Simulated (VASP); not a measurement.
Input of a VASP 6.6.1 run:

File INCAR:

```
SYSTEM = LiNiP
PREC     = Accurate       ! precision mode
ENCUT    = 520            ! plane-wave cutoff, eV
EDIFF    = 1E-7           ! SCF threshold, eV
ISMEAR   = -1             ! smearing method
SIGMA    = 0.05           ! smearing width, eV
LREAL    = .False.        ! projectors in reciprocal space
LASPH    = .True.         ! aspherical terms in the spheres
NELM     = 150            ! most SCF steps
ALGO     = Normal         ! electronic algorithm
ISIF     = 2              ! what is computed and relaxed
LWAVE    = .False.        ! write WAVECAR
LCHARG   = .True.         ! write CHGCAR
ISPIN    = 2              ! spin polarisation
MAGMOM   = 0 1 0          ! initial moments
LORBIT   = 11             ! projections on sites
LMAXMIX  = 4              ! l up to which the mixer works
GGA      = PE             ! functional
LELF     = .True.         ! ELF
LVHAR    = .True.       
NBANDS   = 20             ! bands
```

File KPOINTS:

```
regular mesh
0
Gamma
  7 7 7
  0 0 0
```

File POSCAR:

```
LiNiP
1.0
   -2.4667865100      2.8123841200      3.2855624700
    2.4667865100     -2.8123841200      3.2855624700
    2.4667865100      2.8123841200     -3.2855624700
Li Ni P
1 1 1
Direct
    0.5000000000      0.0000000000      0.5000000000
    0.0000000000      0.0000000000      0.0000000000
    0.0000000000      0.5000000000      0.5000000000
```

Potentials or basis: VASP PAW PBE potentials, release 64 (Li_sv, Ni, P).

Command:

```bash
$ cat potpaw_PBE.64/Li_sv/POTCAR potpaw_PBE.64/Ni/POTCAR potpaw_PBE.64/P/POTCAR > POTCAR
$ mpirun -np 1 vasp_std > vasp.out
```

(1) Estimate the net moment.

(2) Predict the band gap on the k mesh.

Results:

(1) 0.00 μB per cell.

(2) none (metal or under the smearing width).

Run time: the PBE single point behind this (3 atoms in its input) took 5.6 min on one MPI rank of Intel Xeon Platinum 8488C (Sapphire Rapids). The host was shared, so the time is rough.
